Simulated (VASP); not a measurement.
Level of theory: r2SCAN meta-GGA, VASP's PBE PAW potentials (set 64) (plane waves; VASP).

VASP ran on this input.

File KPOINTS:
```
Automatic mesh
0
G
 14 14 8
0 0 0
```

File POSCAR:
```
Os
1.0
  1.3553333301  -2.3475058210   0.0000000000
  1.3553333301   2.3475058210   0.0000000000
  0.0000000000   0.0000000000   4.2761430310
Os
2
direct
  0.3333330000   0.6666670000   0.2500000000
  0.6666670000   0.3333330000   0.7500000000
```

### INCAR
```
ALGO = Normal
EDIFF = 1E-7
EDIFFG = -0.01
ENCUT = 480
IBRION = 2
ISIF = 3
ISMEAR = 1
LASPH = .True.
LCHARG = .False.
LMAXMIX = 6
LMIXTAU = .True.
LREAL = .False.
LWAVE = .False.
METAGGA = R2SCAN
NELM = 100
NSW = 40
PREC = Accurate
PSTRESS = 150
SIGMA = 0.1
SYSTEM = Os
```

POTCAR, in this order: Os (PBE.64 set). Program: vasp_std.

Unless said otherwise, spin-orbit coupling is left out, though it shifts the bands of the heavy elements here.

### Question
Estimate the energy per atom (σ→0), band gap (on the k-mesh).

### Answer

```
Quantity                                                     Value
------------------------  ----------------------------------------
energy per atom (σ→0)                              -52.980 eV/atom
band gap (on the k-mesh)  none (metal, semimetal or under 0.01 eV)
```

File OSZICAR:
```
...
DAV:  15    -0.105959694104E+03   -0.18656E-04   -0.12491E-06  2912   0.113E-02    0.360E-03
DAV:  16    -0.105959690526E+03    0.35780E-05   -0.39031E-07  2796   0.797E-03    0.182E-03
DAV:  17    -0.105959692994E+03   -0.24677E-05   -0.21523E-07  2020   0.498E-03    0.718E-04
DAV:  18    -0.105959691740E+03    0.12538E-05   -0.20041E-08  1464   0.168E-03    0.430E-04
DAV:  19    -0.105959692343E+03   -0.60327E-06   -0.62273E-09  1464   0.870E-04    0.217E-04
DAV:  20    -0.105959692187E+03    0.15643E-06   -0.57549E-10  1464   0.305E-04    0.131E-04
DAV:  21    -0.105959692248E+03   -0.60925E-07   -0.30879E-10  1464   0.201E-04
   1 F= -.10341218E+03 E0= -.10341178E+03  d E =-.103412E+03
```

The compound is Os in the hcp structure. It was relaxed first under an external pressure of 15 GPa. F and E0 in the last line of OSZICAR include the pressure–volume term (they are enthalpies), while the energy per atom above leaves it out.
